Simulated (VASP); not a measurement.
Set up this calculation in VASP 6.6.1, as the native input.

```
Task                   : relaxation of cell and atoms
Functional             : r2SCAN
Dispersion             : rVV10
Potentials or basis    : VASP PAW PBE potentials, release 64 (Mo_sv, S, Se)
Cutoff                 : 600 eV
k mesh                 : 12 × 12 × 1
Occupations            : gaussian, width 0.03 eV
Spin                   : collinear spin, ferromagnetic start
Starting moments       : [1.0, 0.0, 0.0] μB
Further INCAR settings : ALGO = Normal; EDIFF = 1e-07; AMIX = 0.2; BMIX = 0.0001; IBRION = 2; EDIFFG = -0.005; NSW = 90; ISIF = 3
```

The structure of MoSeS lies in POSCAR:

```
MoSeS                                   
1.0
    3.2389577359      0.0000000000      0.0000000000
   -1.6194788679      2.8050196810      0.0000000000
    0.0000000000      0.0000000000     21.2290008000
  Mo              S               Se            
     1     1     1
Direct
     0.0000000000000000    0.0000000000000000    0.5026813282875012
     0.3333333300000021    0.6666666699999979    0.5744000357902482
     0.3333333300000021    0.6666666699999979    0.4229186359222504
```

The cell was built by a generator and needn't be a form met in nature.

One way to write it, as run:

INCAR

```
SYSTEM = MoSeS
PREC = Accurate
ENCUT = 600
EDIFF = 1E-7
ISMEAR = 0
SIGMA = 0.03
LREAL = .False.
LASPH = .True.
NELM = 120
ALGO = Normal
ISIF = 3
LWAVE = .False.
LCHARG = .False.
ISPIN = 2
MAGMOM = 1 0 0
LORBIT = 11
LMAXMIX = 4
METAGGA = R2SCAN
LMIXTAU = .True.
LUSE_VDW = .True.
IVDW_NL = 2
BPARAM = 11.95
CPARAM = 0.0093
IBRION = 2
NSW = 90
EDIFFG = -0.005
AMIX = 0.2
BMIX = 1E-4
AMIX_MAG = 0.8
BMIX_MAG = 1E-4
LATTICE_CONSTRAINTS = .TRUE. .TRUE. .FALSE.
KPAR = 2
```

KPOINTS

```
regular mesh
0
Gamma
  12 12 1
  0 0 0
```

Potentials or basis: VASP PAW PBE potentials, release 64 (Mo_sv, S, Se).

Run with:

```sh
$ cat potpaw_PBE.64/Mo_sv/POTCAR potpaw_PBE.64/S/POTCAR potpaw_PBE.64/Se/POTCAR > POTCAR
$ mpirun -np 2 vasp_std > vasp.out
```

It gave:

```
Relaxed volume                                        : 64.32 Å³/atom
Relaxed cell                                          : a = 3.240 Å, b = 3.240 Å, c = 21.229 Å, α = 90.00°, β = 90.00°, γ = 120.00°
Space group after relaxing (to 0.05 Å)                : P3m1 (No. 156)
Energy gained by relaxing                             : 0.0 meV/atom
Ionic steps                                           : 3
Band gap on the k mesh                                : 1.67 eV, indirect (least direct gap 1.69 eV)
Net moment                                            : 0.00 μB per cell
Valence electrons inside the program's atomic spheres : Mo 12.38; S 3.71; Se 3.93
```

Caveat: the PAW data sets were made with another functional, which shifts forces and pressure a little.

It took 38 min on 2 MPI ranks on Intel(R) Xeon(R) Platinum 8259CL CPU @ 2.50GHz (Skylake/Cascade Lake) (shared host), peak memory 1.1 GiB a rank.
